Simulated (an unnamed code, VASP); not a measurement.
## SnSeS: VASP beside the unnamed code

Contents of INCAR:

```
SYSTEM = SnSeS
ALGO = Normal ; DIPOL = 0.5 0.5 0.280
EDIFF = 1E-7 ; ENCUT = 520
GGA = PE ; IDIPOL = 3
ISIF = 2 ; ISMEAR = 0
IVDW = 12 ; LASPH = .True.
LCHARG = .True. ; LDIPOL = .True.
LELF = .True. ; LREAL = .False.
LVACPOTAV = .True. ; LVHAR = .True.
LWAVE = .False. ; NBANDS = 20
NELM = 100 ; PREC = Accurate
SIGMA = 0.05
```

KPOINTS

```
k-points
0
Gamma
  9 9 1
  0 0 0
```

POSCAR

```
SnSeS
1.0
    3.6702597540      0.0000000000      0.0000000000
   -1.8351298770      3.1785381854      0.0000000000
    0.0000000000      0.0000000000     20.3330043968
Sn S Se
1 1 1
Direct
    0.0000000000      0.0000000000      0.2826327887
    0.3333333333      0.6666666667      0.3606453947
    0.3333333333      0.6666666667      0.1967244939
```

Input for the unnamed code:

```yaml
crystal:
  lattice:
    - [3.670259754, 0.0, 0.0]
    - [-1.835129877, 3.1785381854, 0.0]
    - [0.0, 0.0, 20.3330043968]
  atoms:
    - { symbol: Sn, position: [0.0, 0.0, 0.2826327887] }
    - { symbol: S, position: [0.3333333333, 0.6666666667, 0.3606453947] }
    - { symbol: Se, position: [0.3333333333, 0.6666666667, 0.1967244939] }
basis:
  ecutwfc: 420
kpoints:
  mp_grid: { grid: [9, 9, 1] }
hamiltonian:
  xc: pbe
  dispersion: d3bj
scf:
  occupations: { method: gaussian, width: 0.05 }
output:
  forces: true
  eigenvalues: true
efield:
  axis: 3
  dipole_correction: true
  ramp_width: 0.04
```

Alike in both runs: task single point; functional PBE; dispersion D3(BJ); k mesh 9 × 9 × 1; occupations gaussian, width 0.05 eV; no spin polarisation.

|  | VASP | unnamed code |
| --- | --- | --- |
| version | VASP 6.6.1 | unnamed code |
| potentials or method | VASP PAW PBE potentials, release 64 (Sn_d, S, Se) | scalar-relativistic, plane waves, PAW |
| plane-wave cutoff (eV) | 520 | 420 |
| valence electrons in the cell | 26 | 36 |

|  | VASP | unnamed code | unnamed code less VASP |
| --- | --- | --- | --- |
| gap on the k mesh at the Fermi level (eV) | 0.23 | 0.24 | +0.004 |
| least direct gap on the mesh (eV) | 0.61 | 0.61 | -0.002 |
| rms of the force components (eV/Å) | 0.004 | 0.003 | -0.0016 |

Atom by atom the forces differ by 0.007 eV/Å (rms over components). The two sets of potentials don't hold the same shells in valence.

Caveats: spin-orbit coupling is left out, which moves the levels of the heavy elements.

Cost of the runs:

|  | VASP | unnamed code |
| --- | --- | --- |
| wall time | not given | 4.1 s |
| run on | 1 core | 1 thread |
| processor | Intel Xeon Platinum 8259CL (Skylake/Cascade Lake) | Arm Neoverse V2 |
| launch command | `mpirun -np 1 vasp_std > vasp.out` | `dft run input.yaml --threads 1 --pin off --max-ram 3072MiB --backend cpu --events-out ev --progress --plain --runs-dir out` |

Each time is that of a single run on a host shared with other jobs, which can slow it. A run may also have computed things that aren't shown. The unnamed code was a development build. These times show the scale of the cost.
